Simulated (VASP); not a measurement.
All values below come from AM05 GGA, VASP's PBE PAW potentials (set 64) (plane waves; VASP).

The input files of a VASP run:

INCAR:
```
# general
SYSTEM   =  Ag2O
PREC     =  Accurate
ENCUT    =  520
LREAL    =  F
LASPH    =  T

# electronic loop
EDIFF    =  1E-7
NELM     =  100
ALGO     =  Normal
LMAXMIX  =  4

# smearing
ISMEAR   =  1
SIGMA    =  0.1

# functional
GGA      =  AM

# ions
ISIF     =  2

# output
LWAVE    =  F
LCHARG   =  F
```

### KPOINTS
```
Automatic mesh
0
Gamma
  7 7 7
```

POSCAR:
```
Ag2O
1.0
  4.8088375340   0.0000000000   0.0000000000
  0.0000000000   4.8088375340   0.0000000000
  0.0000000000   0.0000000000   4.8088375340
Ag O
4 2
Cartesian
  3.6066281505   1.2022093835   3.6066281505
  1.2022093835   3.6066281505   3.6066281505
  3.6066281505   3.6066281505   1.2022093835
  1.2022093835   1.2022093835   1.2022093835
  0.0000000000   0.0000000000   0.0000000000
  2.4044187670   2.4044187670   2.4044187670
```

POTCAR, in this order: Ag O (PBE.64 set). Program: vasp_std.

Question: Predict the energy per atom (σ→0), pressure, band gap (on the k-mesh).

Answer: 
- energy per atom (σ→0): -3.733 eV/atom
- band gap (on the k-mesh): none (metal, semimetal or under 0.01 eV)
- pressure: -4.03 GPa

### OSZICAR
```
...
DAV:  10    -0.223993430821E+02   -0.45154E-03   -0.22871E-02  1348   0.936E-01    0.212E-01
DAV:  11    -0.223993224978E+02    0.20584E-04   -0.46074E-04  1585   0.126E-01    0.149E-01
DAV:  12    -0.223993177612E+02    0.47367E-05   -0.17004E-04  1356   0.870E-02    0.310E-02
DAV:  13    -0.223993035688E+02    0.14192E-04   -0.97275E-05  1874   0.687E-02    0.113E-02
DAV:  14    -0.223993044080E+02   -0.83924E-06   -0.84292E-06  1357   0.193E-02    0.706E-03
DAV:  15    -0.223993043908E+02    0.17205E-07   -0.24705E-06  1540   0.840E-03    0.177E-03
DAV:  16    -0.223993044010E+02   -0.10194E-07   -0.38251E-07  1178   0.401E-03
   1 F= -.22399304E+02 E0= -.22399470E+02  d E =0.496310E-03
```

The compound is Ag2O in the cuprite structure. This cell is one point of a volume scan, at 1.06 of the reference volume.
